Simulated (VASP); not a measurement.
VASP runs on RbBr (space group Fm-3m) share one base input (PBE GGA, plane waves, VASP's PBE PAW potentials (set 64)) and change the settings named in each case.

KPOINTS:
```
Automatic mesh
0
Gamma
4 4 4
0 0 0
```

**INCAR**
```
SYSTEM = RbBr
PREC = Accurate
ENCUT = 300
EDIFF = 1E-6
NELM = 100
ALGO = Normal
LREAL = .FALSE.
LASPH = .TRUE.
ISMEAR = 0
SIGMA = 0.01
GGA = PE
LMAXMIX = 4
LWAVE = .FALSE.
LCHARG = .FALSE.
ISIF = 2
```

**POSCAR**
```
RbBr
1.0
  0.0000000000   3.4559500000   3.4559500000
  3.4559500000   0.0000000000   3.4559500000
  3.4559500000   3.4559500000   0.0000000000
Rb Br
1 1
direct
  0.0000000000   0.0000000000   0.0000000000
  0.5000000000   0.5000000000   0.5000000000
```

POTCAR, in this order: Rb_sv Br (PBE.64 set). Program: vasp_std.

```
change                                                                                                                                                         E (eV/atom)  P (GPa)  gap on the mesh (eV)
-------------------------------------------------------------------------------------------------------------------------------------------------------------  -----------  -------  --------------------
base run                                                                                                                                                           -3.0539     0.59                  4.30
AEXX = 0.25, HFRCUT = -1, ISYM = 3, LHFCALC = .TRUE., PRECFOCK = Fast, KPOINTS 1×1×1 Γ-centred mesh                                                                -2.6042     6.59                     -
NBANDS = 8                                                                                                                                                         -3.0539     0.59                     -
ISYM = 0                                                                                                                                                           -3.0539     0.59                  4.30
KPOINTS 8×8×8 Γ-centred mesh                                                                                                                                       -3.0540     0.59                  4.30
GGA removed, GGA_COMPAT = .FALSE., LNONCOLLINEAR = .TRUE., LSORBIT = .TRUE., MAGMOM = 0.0 0.0 0.0 0.0 0.0 0.0, POTCAR Rb_sv Br (LDA.64 set), program vasp_ncl            …        …                     …
EDIFF = 1E-08                                                                                                                                                      -3.0539     0.59                  4.30
ENCUT = 180                                                                                                                                                              …        …                     …
```

Q: What belongs in the gaps?

A: 
- ENCUT = 180, E (eV/atom): -3.0502
- ENCUT = 180, P (GPa): -1.39
- ENCUT = 180, gap on the mesh (eV): 4.30
- GGA removed, GGA_COMPAT = .FALSE., LNONCOLLINEAR = .TRUE., LSORBIT = .TRUE., MAGMOM = 0.0 0.0 0.0 0.0 0.0 0.0, POTCAR Rb_sv Br (LDA.64 set), program vasp_ncl, E (eV/atom): -3.3668
- GGA removed, GGA_COMPAT = .FALSE., LNONCOLLINEAR = .TRUE., LSORBIT = .TRUE., MAGMOM = 0.0 0.0 0.0 0.0 0.0 0.0, POTCAR Rb_sv Br (LDA.64 set), program vasp_ncl, P (GPa): -1.51
- GGA removed, GGA_COMPAT = .FALSE., LNONCOLLINEAR = .TRUE., LSORBIT = .TRUE., MAGMOM = 0.0 0.0 0.0 0.0 0.0 0.0, POTCAR Rb_sv Br (LDA.64 set), program vasp_ncl, gap on the mesh (eV): 3.74

Energies of different potentials or functionals have different zeros.

The structure comes from a computed database's RbBr entry; how it stands against other phases isn't given here. The cell was not relaxed at this level.
